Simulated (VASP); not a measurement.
Calculation: LDA (Ceperley-Alder, Perdew-Zunger), VASP's LDA PAW potentials (set 64) (plane waves; VASP).

A VASP calculation is set up with these files.

**INCAR**
```
ALGO=Normal
CSHIFT=0.1
EDIFF=1E-7
ENCUT=400
ISMEAR=0
LASPH=.TRUE.
LCHARG=.FALSE.
LMAXMIX=4
LOPTICS=.TRUE.
LREAL=.FALSE.
LWAVE=.FALSE.
NBANDS=51
NEDOS=1001
NELM=100
PREC=Accurate
SIGMA=0.01
SYSTEM=SnS2
```

**POSCAR**
```
SnS2
1
    1.8155862773    -3.1446879496     0.0000000000
    1.8155862773     3.1446879496    -0.0000000000
    0.0000000000     0.0000000000     5.7099782811
Sn S
1 2
Direct
  0.0000000000   1.0000000000   0.0000000000
  0.3333330000   0.6666670000   0.2570227284
  0.6666670000   0.3333330000   0.7429772716
```

**KPOINTS**
```
kpoints
0
Gamma
13 13 7
```

POTCAR, in this order: Sn_d S (LDA.64 set). Program: vasp_std.

The resulting files:

OUTCAR:
```
 ion  position               nearest neighbor table
   1  0.000  0.000  0.000-   2 2.56   3 2.56   3 2.56   2 2.56   3 2.56   2 2.56
   2  0.333  0.667  0.257-   1 2.56   1 2.56   1 2.56
   3  0.667  0.333  0.743-   1 2.56   1 2.56   1 2.56
  LATTYP: Found a hexagonal cell.
 ALAT       =     3.6311727900
 C/A-ratio  =     1.5724887278
 Subroutine PRICEL returns:
 Original cell was already a primitive cell.
 Subroutine GETGRP returns: Found 12 space group operations
The static configuration has the point symmetry D_3d.
The dynamic configuration has the point symmetry D_3d.
 Subroutine INISYM returns: Found 12 space group operations
 Subroutine IBZKPT returns following result:
 Found    126 irreducible k-points:

 Following reciprocal coordinates:
            Coordinates               Weight
  0.000000  0.000000  0.000000      1.000000
  0.076923 -0.000000  0.000000      6.000000
  0.153846 -0.000000  0.000000      6.000000
  0.230769 -0.000000  0.000000      6.000000
  0.307692 -0.000000  0.000000      6.000000
  0.384615  0.000000  0.000000      6.000000
  0.461538  0.000000  0.000000      6.000000
  0.076923  0.076923  0.000000      6.000000
  0.153846  0.076923  0.000000     12.000000
  0.230769  0.076923  0.000000     12.000000
  0.307692  0.076923  0.000000     12.000000
  0.384615  0.076923  0.000000     12.000000
  0.461538  0.076923  0.000000      6.000000
  0.153846  0.153846  0.000000      6.000000
  0.230769  0.153846  0.000000     12.000000
  0.307692  0.153846  0.000000     12.000000
  0.384615  0.153846  0.000000     12.000000
  0.230769  0.230769  0.000000      6.000000
  0.307692  0.230769  0.000000     12.000000
  0.384615  0.230769  0.000000      6.000000
  0.307692  0.307692  0.000000      6.000000
  0.000000  0.000000  0.142857      2.000000
...
```

OSZICAR:
```
       N       E                     dE             d eps       ncg     rms          rms(c)
DAV:   1     0.207670959992E+03    0.20767E+03   -0.76087E+03 16424   0.518E+02
DAV:   2     0.141160695819E+02   -0.19355E+03   -0.17303E+03 14599   0.229E+02
DAV:   3    -0.146525757162E+02   -0.28769E+02   -0.28227E+02 15238   0.549E+01
DAV:   4    -0.155798258118E+02   -0.92725E+00   -0.92616E+00 15280   0.104E+01
DAV:   5    -0.155920429560E+02   -0.12217E-01   -0.12215E-01 16080   0.122E+00    0.889E+00
DAV:   6    -0.151256889012E+02    0.46635E+00   -0.37471E-01 19191   0.399E+00    0.615E+00
DAV:   7    -0.150772330716E+02    0.48456E-01   -0.99237E-02 17272   0.111E+00    0.196E+00
DAV:   8    -0.150729767487E+02    0.42563E-02   -0.13198E-02 18756   0.529E-01    0.411E-01
DAV:   9    -0.150726142756E+02    0.36247E-03   -0.10100E-03 14896   0.102E-01    0.153E-01
DAV:  10    -0.150726178021E+02   -0.35266E-05   -0.13296E-04 17209   0.373E-02    0.474E-02
DAV:  11    -0.150726178496E+02   -0.47486E-07   -0.82225E-06 16448   0.106E-02    0.696E-03
DAV:  12    -0.150726177714E+02    0.78148E-07   -0.63969E-07 16085   0.332E-03
   1 F= -.15072618E+02 E0= -.15072618E+02  d E =-.772586E-19
 imaginary and real dielectric function
```

**OUTCAR**
```
------------------------ aborting loop because EDIFF is reached ----------------------------------------
  FORCE on cell =-STRESS in cart. coord.  units (eV):
  Direction    XX          YY          ZZ          XY          YZ          ZX
  --------------------------------------------------------------------------------------
  Total       -0.0067339     -0.0067339     -0.0291276      0.0000000      0.0000000      0.0000000
  in kB       -0.1654696     -0.1654697     -0.7157416      0.0000000      0.0000000      0.0000000
  external PRESSURE =      -0.3488936 kB  Pullay stress =       0.0000000 kB
  volume of cell :       65.20
      direct lattice vectors                 reciprocal lattice vectors
     1.815586277 -3.144687950  0.000000000     0.275393137 -0.158998288  0.000000000
     1.815586277  3.144687950  0.000000000     0.275393137  0.158998288  0.000000000
     0.000000000  0.000000000  5.709978281     0.000000000  0.000000000  0.175132015
  FREE ENERGIE OF THE ION-ELECTRON SYSTEM (eV)
  ---------------------------------------------------
  free  energy   TOTEN  =       -15.0726177714 eV

  energy  without entropy=      -15.0726177714  energy(sigma->0) =      -15.07261777

 plasma frequency squared (from intraband transitions) (eV^2)
  --------------------------------------------------------------------------------------
       0.000       0.000       0.000
       0.000       0.000      -0.000
       0.000      -0.000       0.000

 plasma frequency squared (from interband transitions, int dw w eps(2)(w)) (eV^2)
  --------------------------------------------------------------------------------------
     386.253       0.000      -0.000       0.000      -0.000      -0.000
       0.000      -0.000     386.253       0.000       0.000       0.000
      -0.000       0.000       0.000      -0.000     386.744       0.000
```
(Selected blocks of OUTCAR.)

The dielectric response may not be converged in the k-mesh; for small gaps it tends to come out too large.

The compound is SnS2 in the 1T layered structure. It was relaxed first.
